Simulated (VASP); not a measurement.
Method: LDA (Ceperley-Alder, Perdew-Zunger), VASP's LDA PAW potentials (set 64) (plane waves; VASP).

Input for VASP

**POSCAR**
```
C
1.0
  3.5708445435   0.0000000000   0.0000000000
  0.0000000000   2.5254505088   0.0000000000
  0.0000000000   0.0000000000   2.4948995407
C
4
Cartesian
  3.5703171351   0.0000000000   0.0000000000
  0.8932385443   0.0000000000   1.2474497704
  1.7848948634   1.2627252544   1.2474497704
  2.6786608160   1.2627252544   0.0000000000
```

**KPOINTS**
```
kpoints
0
Gamma
 6 9 9
0 0 0
```

**INCAR**
```
# general
SYSTEM               =  C
PREC                 =  Accurate
ENCUT                =  620   # plane-wave cut-off (eV)
LREAL                =  .FALSE.
LASPH                =  .TRUE.

# electronic loop
EDIFF                =  1E-6   # SCF stop (eV)
NELM                 =  100
ALGO                 =  Normal

# smearing
ISMEAR               =  0
SIGMA                =  0.05   # width (eV)

# ions
IBRION               =  2
NSW                  =  30
ISIF                 =  3   # ions, shape and volume
EDIFFG               =  -0.01   # ionic stop

# output
LWAVE                =  .FALSE.
LCHARG               =  .FALSE.

# other
LATTICE_CONSTRAINTS  =  .FALSE. .FALSE. .TRUE.
```

POTCAR, in this order: C (LDA.64 set). Program: vasp_std.

What VASP printed:

OUTCAR:
```
 ion  position               nearest neighbor table
   1  1.000  0.000  0.000-   2 1.53   2 1.53   4 1.55   4 1.55
   2  0.250  0.000  0.500-   1 1.53   1 1.53   3 1.55   3 1.55
   3  0.500  0.500  0.500-   4 1.53   4 1.53   2 1.55   2 1.55
   4  0.750  0.500  0.000-   3 1.53   3 1.53   1 1.55   1 1.55
  LATTYP: Found a simple orthorhombic cell.
 ALAT       =     2.4948995407
 B/A-ratio  =     1.0122453700
 C/A-ratio  =     1.4312578464
 Subroutine PRICEL returns following result:
  LATTYP: Found a body centered orthorhombic cell.
 ALAT       =     2.4948995407
 B/A-ratio  =     1.0122453700
 C/A-ratio  =     1.4312578464
 Subroutine GETGRP returns: Found  8 space group operations
The static configuration has the point symmetry C_2v.
 The point group associated with its full space group is D_2h.
The dynamic configuration has the point symmetry C_2v.
 Subroutine INISYM returns: Found  8 space group operations
 Subroutine IBZKPT returns following result:
 Found    100 irreducible k-points:

 Following reciprocal coordinates:
            Coordinates               Weight
  0.000000  0.000000  0.000000      1.000000
  0.166667  0.000000  0.000000      2.000000
  0.333333  0.000000  0.000000      2.000000
  0.500000  0.000000  0.000000      1.000000
  0.000000  0.111111  0.000000      2.000000
  0.166667  0.111111  0.000000      4.000000
  0.333333  0.111111  0.000000      4.000000
  0.500000  0.111111  0.000000      2.000000
  0.000000  0.222222  0.000000      2.000000
  0.166667  0.222222  0.000000      4.000000
  0.333333  0.222222  0.000000      4.000000
  0.500000  0.222222  0.000000      2.000000
  0.000000  0.333333  0.000000      2.000000
  0.166667  0.333333  0.000000      4.000000
  0.333333  0.333333  0.000000      4.000000
  0.500000  0.333333  0.000000      2.000000
  0.000000  0.444444  0.000000      2.000000
  0.166667  0.444444  0.000000      4.000000
  0.333333  0.444444  0.000000      4.000000
  0.500000  0.444444  0.000000      2.000000
  0.000000  0.000000  0.111111      2.000000
  0.166667  0.000000  0.111111      4.000000
  0.333333  0.000000  0.111111      4.000000
  0.500000  0.000000  0.111111      2.000000
  0.000000  0.111111  0.111111      4.000000
  0.166667  0.111111  0.111111      8.000000
  0.333333  0.111111  0.111111      8.000000
  0.500000  0.111111  0.111111      4.000000
  0.000000  0.222222  0.111111      4.000000
  0.166667  0.222222  0.111111      8.000000
  0.333333  0.222222  0.111111      8.000000
  0.500000  0.222222  0.111111      4.000000
  0.000000  0.333333  0.111111      4.000000
  0.166667  0.333333  0.111111      8.000000
  0.333333  0.333333  0.111111      8.000000
  0.500000  0.333333  0.111111      4.000000
  0.000000  0.444444  0.111111      4.000000
  0.166667  0.444444  0.111111      8.000000
  0.333333  0.444444  0.111111      8.000000
  0.500000  0.444444  0.111111      4.000000
   k-points           NKPTS =    100   k-points in BZ     NKDIM =    100   number of bands    NBANDS=     12
   number of dos      NEDOS =    301   number of ions     NIONS =      4
   total plane-waves  NPLWV =  14400
   dimension x,y,z NGX =    30 NGY =   24 NGZ =   20
   dimension x,y,z NGXF=    60 NGYF=   48 NGZF=   40
   ions per type =               4
   PREC   = accura    normal or accurate (medium, high low for compatibility)
   ISTART =      0    job   : 0-new  1-cont  2-samecut
   ICHARG =      2    charge: 1-file 2-atom 10-const
   ISPIN  =      1    spin polarized calculation?
   LNONCOLLINEAR =      F non collinear calculations
...
```

### OSZICAR
```
       N       E                     dE             d eps       ncg     rms          rms(c)
DAV:   1     0.339040569464E+02    0.33904E+02   -0.99313E+03  2400   0.152E+03
DAV:   2    -0.396241971723E+02   -0.73528E+02   -0.68359E+02  3416   0.228E+02
DAV:   3    -0.421050964990E+02   -0.24809E+01   -0.24651E+01  3100   0.402E+01
DAV:   4    -0.421280137625E+02   -0.22917E-01   -0.22882E-01  2984   0.439E+00
DAV:   5    -0.421284267571E+02   -0.41299E-03   -0.41279E-03  3040   0.516E-01    0.809E+00
DAV:   6    -0.409148387359E+02    0.12136E+01   -0.85015E-01  2640   0.724E+00    0.469E+00
DAV:   7    -0.404913116301E+02    0.42353E+00   -0.96182E-01  2720   0.780E+00    0.101E+00
DAV:   8    -0.404905496259E+02    0.76200E-03   -0.17262E-02  2992   0.116E+00    0.438E-02
DAV:   9    -0.404905371038E+02    0.12522E-04   -0.22890E-04  2808   0.134E-01    0.242E-02
DAV:  10    -0.404905416816E+02   -0.45778E-05   -0.72584E-06  3000   0.243E-02    0.390E-03
DAV:  11    -0.404905412628E+02    0.41881E-06   -0.99833E-07  2024   0.849E-03
   1 F= -.40490541E+02 E0= -.40490541E+02  d E =-.404905E+02
```

**OUTCAR**
```
------------------------ aborting loop because EDIFF is reached ----------------------------------------
  FORCE on cell =-STRESS in cart. coord.  units (eV):
  Direction    XX          YY          ZZ          XY          YZ          ZX
  --------------------------------------------------------------------------------------
  Total       -1.7692052     -1.9558180     -0.0030107      0.0000000      0.0000000      0.0000000
  in kB     -125.9870554   -139.2759560     -0.2143945      0.0000000      0.0000000      0.0000000
  external PRESSURE =     -88.4924687 kB  Pullay stress =       0.0000000 kB
  volume of cell :       22.50
      direct lattice vectors                 reciprocal lattice vectors
     3.570844543  0.000000000  0.000000000     0.280045795  0.000000000  0.000000000
     0.000000000  2.525450509  0.000000000     0.000000000  0.395968955  0.000000000
     0.000000000  0.000000000  2.494899541     0.000000000  0.000000000  0.400817742
 POSITION                                       TOTAL-FORCE (eV/Angst)
 -----------------------------------------------------------------------------------
      3.57032      0.00000      0.00000         0.000647      0.000000      0.000000
      0.89324      0.00000      1.24745        -0.000647     -0.000000      0.000000
      1.78489      1.26273      1.24745         0.000647      0.000000      0.000000
      2.67866      1.26273      0.00000        -0.000647      0.000000      0.000000
 -----------------------------------------------------------------------------------
    total drift:                                0.000000     -0.000000     -0.000000
  FREE ENERGIE OF THE ION-ELECTRON SYSTEM (eV)
  ---------------------------------------------------
  free  energy   TOTEN  =       -40.4905412628 eV

  energy  without entropy=      -40.4905412628  energy(sigma->0) =      -40.49054126

 reached required accuracy - stopping structural energy minimisation
```
(Selected blocks of OUTCAR.)

The compound is C in the diamond structure. This cell is a film held at an in-plane strain of +1 % and +1 %.
